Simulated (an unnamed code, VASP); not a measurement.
# W (Sigma19 (331)[1-10] symmetric tilt boundary in W): VASP beside the unnamed code, part 2 of 2

Wanted: the spread between two codes on one cell, functional and k mesh. Of the first pair: The structure shown is the start of the unnamed-code relaxation below; VASP solves that cell, so the two are compared at the walk's first step.

VASP 6.6.1 and the unnamed code.

So far. Step 4 (Comparison): The forces differ by 34 meV/Å r.m.s., which is 5.4 % of the r.m.s. force of 0.637 eV/Å (both taken over all components). Step 5 (unnamed code: relaxation, PBE): This is the run of step 2 again, met here at its other cell.

**6. VASP: single point, PBE, relaxed atoms in a fixed cell, pair 2**

Level of this step: PBE; plane waves and PAW (W) (VASP).

The same cell, functional, mesh and smearing now go to VASP, with its own data sets.

INCAR reads:

```
SYSTEM = W
PREC = Accurate
ENCUT = 520
EDIFF = 1E-06
NELM = 120
ISMEAR = -1
SIGMA = 0.1
LREAL = Auto
ALGO = Normal
GGA = PE
NBANDS = 207
LASPH = .TRUE.
LORBIT = 11
LWAVE = .FALSE.
LCHARG = .FALSE.
ISIF = 2
GGA_COMPAT = .FALSE.
```

POSCAR reads:

```
W
1.0
   10.0718500000      0.0000000000      0.0000000000
    9.0646700000      4.3902200000      0.0000000000
    0.0000000000      0.0000000000     21.1276300000
W
56
Direct
    0.8678400000      0.8086700000      0.0037800000
    0.2817000000      0.2378900000      0.0097700000
    0.6906900000      0.6802400000      0.0268900000
    0.0839300000      0.1266000000      0.0529900000
    0.5177000000      0.5338500000      0.0636800000
    0.9460700000      0.9500500000      0.0777900000
    0.3791900000      0.3590200000      0.0951600000
    0.7945000000      0.7808500000      0.1178400000
    0.2155000000      0.2067800000      0.1337000000
    0.6255300000      0.6374500000      0.1517900000
    0.0478200000      0.0569600000      0.1681900000
    0.4725500000      0.4746700000      0.1831600000
    0.8979900000      0.8926200000      0.2002600000
    0.3168600000      0.3154900000      0.2184300000
    0.7357700000      0.7371400000      0.2369800000
    0.1546400000      0.1600100000      0.2551400000
    0.5800800000      0.5779600000      0.2722500000
    0.0048100000      0.9956700000      0.2872200000
    0.4271000000      0.4151800000      0.3036200000
    0.8371300000      0.8458500000      0.3217100000
    0.2581300000      0.2717800000      0.3375700000
    0.6734400000      0.6936100000      0.3602500000
    0.1065600000      0.1025800000      0.3776200000
    0.5349300000      0.5187800000      0.3917300000
    0.9687000000      0.9260300000      0.4024100000
    0.3619400000      0.3723900000      0.4285200000
    0.7709400000      0.8147400000      0.4456400000
    0.1847900000      0.2439600000      0.4516300000
    0.3678400000      0.8086700000      0.9516300000
    0.7817000000      0.2378900000      0.9456400000
    0.1906900000      0.6802400000      0.9285200000
    0.5839300000      0.1266000000      0.9024100000
    0.0177000000      0.5338500000      0.8917300000
    0.4460700000      0.9500500000      0.8776200000
    0.8791900000      0.3590200000      0.8602500000
    0.2945000000      0.7808500000      0.8375700000
    0.7155000000      0.2067800000      0.8217100000
    0.1255300000      0.6374500000      0.8036200000
    0.5478200000      0.0569600000      0.7872200000
    0.9725500000      0.4746700000      0.7722500000
    0.3979900000      0.8926200000      0.7551400000
    0.8168600000      0.3154900000      0.7369800000
    0.2357700000      0.7371400000      0.7184300000
    0.6546400000      0.1600100000      0.7002600000
    0.0800800000      0.5779600000      0.6831600000
    0.5048100000      0.9956700000      0.6681900000
    0.9271000000      0.4151800000      0.6517900000
    0.3371300000      0.8458500000      0.6337000000
    0.7581300000      0.2717800000      0.6178400000
    0.1734400000      0.6936100000      0.5951600000
    0.6065600000      0.1025800000      0.5777900000
    0.0349300000      0.5187800000      0.5636800000
    0.4687000000      0.9260300000      0.5529900000
    0.8619400000      0.3723900000      0.5268900000
    0.2709400000      0.8147400000      0.5097700000
    0.6847900000      0.2439600000      0.5037800000
```

KPOINTS reads:

```
Automatic mesh
0
Gamma
5 5 1
0 0 0
```

The projector-augmented-wave data sets are W (PBE family, release 64).

Started as:

```sh
export OMP_NUM_THREADS=3
mpirun -np 1 vasp_std
```

The program printed:

```text
[... set-up lines as in an earlier step ...]
 entering main loop
       N       E                     dE             d eps       ncg     rms          rms(c)
DAV:   1     0.133618629920E+04    0.13362E+04   -0.14647E+05  5382   0.146E+03
DAV:   2    -0.493393229750E+03   -0.18296E+04   -0.17285E+04  6001   0.362E+02
DAV:   3    -0.736379174087E+03   -0.24299E+03   -0.23063E+03  8412   0.836E+01
DAV:   4    -0.749531656824E+03   -0.13152E+02   -0.12683E+02  7444   0.194E+01
[...]
DAV:  20    -0.713267182060E+03    0.10044E-05   -0.96343E-06  6772   0.667E-03    0.126E-02
DAV:  21    -0.713267186143E+03   -0.40833E-05   -0.45580E-06  4964   0.519E-03    0.823E-03
DAV:  22    -0.713267186676E+03   -0.53235E-06   -0.14383E-06  3692   0.318E-03
   1 F= -.71326719E+03 E0= -.71269361E+03  d E =-.114716E+01
```

Parts of OUTCAR (step 6):

```text
  Total      -28.8141436    -20.5228607    -20.9632225      1.3409779     -0.0102269      0.0026222
  in kB      -49.4162725    -35.1967177    -35.9519384      2.2997778     -0.0175391      0.0044971
  external PRESSURE =     -40.1883095 kB  Pullay stress =       0.0000000 kB

 POSITION                                       TOTAL-FORCE (eV/Angst)
 -----------------------------------------------------------------------------------
     16.07108      3.55024      0.07986         0.054919      0.043948     -0.020877
      4.99363      1.04439      0.20642         0.020009     -0.017048      0.058535
     13.12268      2.98640      0.56812        -0.029864      0.068216      0.064257
      1.99292      0.55580      1.11955        -0.009599     -0.043825     -0.018196
     10.05337      2.34372      1.34541         0.037655     -0.024936      0.073565
     18.14056      4.17093      1.64352        -0.071154     -0.021085      0.033826
      7.07354      1.57618      2.01051         0.015118     -0.029772      0.058028
     15.08023      3.42810      2.48968        -0.019684      0.010190     -0.031216
      4.04488      0.90781      2.82476         0.002999      0.002561     -0.021522
     12.07852      2.79855      3.20696        -0.002527      0.018353      0.037112
      0.99796      0.25007      3.55346         0.005849      0.016099      0.003423
      9.06218      2.08391      3.86974        -0.008377     -0.016921      0.000047
     17.13573      3.91880      4.23102         0.003210     -0.004282     -0.018305
      6.05118      1.38507      4.61491        -0.000304      0.002511      0.033671
[...]
-----------------------------------------------------------------------------------
    total drift:                                0.026274     -0.008367      0.005723

  FREE ENERGIE OF THE ION-ELECTRON SYSTEM (eV)
  ---------------------------------------------------
  free  energy   TOTEN  =      -713.2671866758 eV

  energy  without entropy=     -712.1200239289  energy(sigma->0) =     -712.69360530

[... 1 part as in an earlier step ...]
```

The run ends at a pressure of -4.02 GPa, with forces up to 0.099 eV/Å.

**7. Side by side**

What differs besides the data sets and the points named for the pairs above, as far as they apply: the data sets hold 784 valence electrons in the unnamed code (on its default PAW (the set named soft_2) files) and 336 in VASP. Total energies have different zeros and are not compared.

Forces on 10 of the 56 atoms, those with the largest forces and the largest differences (eV/Å; atoms numbered as in POSCAR):

| atom | unnamed code x, y, z | VASP x, y, z |
| --- | --- | --- |
| W3 | -0.027, 0.023, 0.025 | -0.030, 0.068, 0.064 |
| W23 | 0.002, 0.022, 0.008 | 0.076, 0.024, -0.032 |
| W24 | -0.010, -0.012, -0.025 | -0.042, 0.022, -0.076 |
| W26 | 0.027, -0.023, -0.025 | 0.034, -0.067, -0.065 |
| W31 | -0.027, 0.023, -0.025 | -0.027, 0.068, -0.067 |
| W33 | 0.010, 0.012, -0.025 | 0.039, -0.025, -0.077 |
| W34 | -0.002, -0.022, 0.008 | -0.071, -0.021, -0.035 |
| W51 | 0.002, 0.022, -0.008 | 0.076, 0.025, 0.034 |
| W52 | -0.010, -0.012, 0.025 | -0.042, 0.024, 0.077 |
| W54 | 0.027, -0.023, 0.025 | 0.031, -0.067, 0.066 |

The forces differ by 28 meV/Å r.m.s., which is 84.8 % of the r.m.s. force of 0.033 eV/Å (both taken over all components).

**8. Outcome**

| Quantity | Value |
| --- | --- |
| r.m.s. force difference (single point, PBE, start cell, pair 1) | 5.4 % of the r.m.s. force |
| r.m.s. force difference (single point, PBE, relaxed atoms in a fixed cell, pair 2) | 28 meV/Å |

**Reading.** The r.m.s. force difference is 28 meV/Å (single point, PBE, relaxed atoms in a fixed cell, pair 2), beyond the 12 meV/Å picked in this series as the mark of a large difference. The data sets hold unlike numbers of valence electrons (784 in the unnamed code and 336 in VASP), so part of the differences may come from the potentials. What causes the difference of the single point, PBE, start cell, pair 1 pair stays open here. What causes the difference of the single point, PBE, relaxed atoms in a fixed cell, pair 2 pair stays open here. Such differences can come from data sets, numerical settings and the points named under the comparisons, not from the functional's error against experiment.

[Lines on the potential files, build, host, timing and source positions are cut from VASP's logs without a mark.]

[Logs are printed without paths, hosts, clocks, repeated set-up lines and the standing remarks that a program may print on its own settings, such as how far it seeks lower states.]

[Hosts, paths, dates, database ids (printed as entryN), source tags and the programs' standing remarks are cut or masked in the printed files.]

[VASP runs that did not converge can be left out without a line of their own.]
